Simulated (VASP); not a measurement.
Computed with rev-vdW-DF2, VASP's PBE PAW potentials (set 64) (plane waves; VASP).

VASP ran on this input.

KPOINTS:
```
Automatic mesh
0
Gamma
13 13 13
0 0 0
```

POSCAR:
```
Cr
1
    2.7685261873     0.0000000000     0.0000000000
    0.0000000000     2.7685261873     0.0000000000
    0.0000000000     0.0000000000     2.7685261873
Cr
2
Direct
  0.0000000000   0.0000000000   0.0000000000
  0.5000000000   0.5000000000   0.5000000000
```

**INCAR**
```
PARAM1  =  0.1234568
PARAM2  =  0.7114
ZAB_VDW  =  -1.8867
LMAXMIX  =  4
LUSE_VDW  =  .TRUE.
ENCUT  =  520   # plane-wave cut-off (eV)
LASPH  =  .TRUE.
GGA  =  MK
LWAVE  =  .FALSE.
NELM  =  100   # most electronic steps
SYSTEM  =  Cr
ALGO  =  Normal   # blocked Davidson
LCHARG  =  .FALSE.
ISMEAR  =  1
EDIFF  =  1E-7   # SCF stop (eV)
AGGAC  =  0.0
LREAL  =  .FALSE.   # projection in real space or not
PREC  =  Accurate
SIGMA  =  0.1   # width (eV)
ISIF  =  2
```

POTCAR, in this order: Cr_pv (PBE.64 set). Program: vasp_std.

Output

File OSZICAR:
```
       N       E                     dE             d eps       ncg     rms          rms(c)
DAV:   1     0.235908180071E+03    0.23591E+03   -0.14307E+04  2688   0.187E+03
DAV:   2    -0.924603483398E+01   -0.24515E+03   -0.24349E+03  2912   0.505E+02
DAV:   3    -0.167831659368E+02   -0.75371E+01   -0.75127E+01  3408   0.104E+02
DAV:   4    -0.168893030649E+02   -0.10614E+00   -0.10608E+00  3328   0.119E+01
DAV:   5    -0.168917528111E+02   -0.24497E-02   -0.24497E-02  3504   0.152E+00    0.203E+01
DAV:   6    -0.139208087971E+02    0.29709E+01   -0.15901E+01  2800   0.496E+01    0.229E+00
DAV:   7    -0.138857866382E+02    0.35022E-01   -0.16930E-01  2880   0.459E+00    0.138E+00
DAV:   8    -0.138650844361E+02    0.20702E-01   -0.21269E-02  3160   0.218E+00    0.171E-01
DAV:   9    -0.138649487655E+02    0.13567E-03   -0.24068E-03  3168   0.508E-01    0.741E-02
DAV:  10    -0.138649580297E+02   -0.92642E-05   -0.25101E-04  3576   0.198E-01    0.524E-02
DAV:  11    -0.138649341501E+02    0.23880E-04   -0.17942E-04  2832   0.177E-01    0.767E-03
DAV:  12    -0.138649340464E+02    0.10372E-06   -0.17760E-06  3296   0.149E-02    0.942E-03
DAV:  13    -0.138649354408E+02   -0.13944E-05   -0.74490E-08  1568   0.365E-03    0.333E-03
DAV:  14    -0.138649353822E+02    0.58606E-07   -0.17906E-08  1464   0.166E-03
   1 F= -.13864935E+02 E0= -.13865010E+02  d E =0.224272E-03
```

### OUTCAR
```
------------------------ aborting loop because EDIFF is reached ----------------------------------------
  FORCE on cell =-STRESS in cart. coord.  units (eV):
  Direction    XX          YY          ZZ          XY          YZ          ZX
  --------------------------------------------------------------------------------------
  Total        2.5801705      2.5801705      2.5801705      0.0000000      0.0000000     -0.0000000
  in kB      194.8108197    194.8108197    194.8108197      0.0000000      0.0000000     -0.0000000
  external PRESSURE =     194.8108197 kB  Pullay stress =       0.0000000 kB
  volume of cell :       21.22
      direct lattice vectors                 reciprocal lattice vectors
     2.768526187  0.000000000  0.000000000     0.361203013  0.000000000  0.000000000
     0.000000000  2.768526187  0.000000000     0.000000000  0.361203013  0.000000000
     0.000000000  0.000000000  2.768526187     0.000000000  0.000000000  0.361203013
 POSITION                                       TOTAL-FORCE (eV/Angst)
 -----------------------------------------------------------------------------------
      0.00000      0.00000      0.00000         0.000000     -0.000000      0.000000
      1.38426      1.38426      1.38426        -0.000000      0.000000     -0.000000
 -----------------------------------------------------------------------------------
    total drift:                                0.000000      0.000000     -0.000000
  FREE ENERGIE OF THE ION-ELECTRON SYSTEM (eV)
  ---------------------------------------------------
  free  energy   TOTEN  =       -13.8649353822 eV

  energy  without entropy=      -13.8651596541  energy(sigma->0) =      -13.86501014
```
(Selected blocks of OUTCAR.)

The crystal is non-magnetic bcc Cr in the two-atom cubic cell. This cell is one point of a volume scan, at 0.94 of the reference volume. The run is not spin-polarised, so no magnetic state was tried.
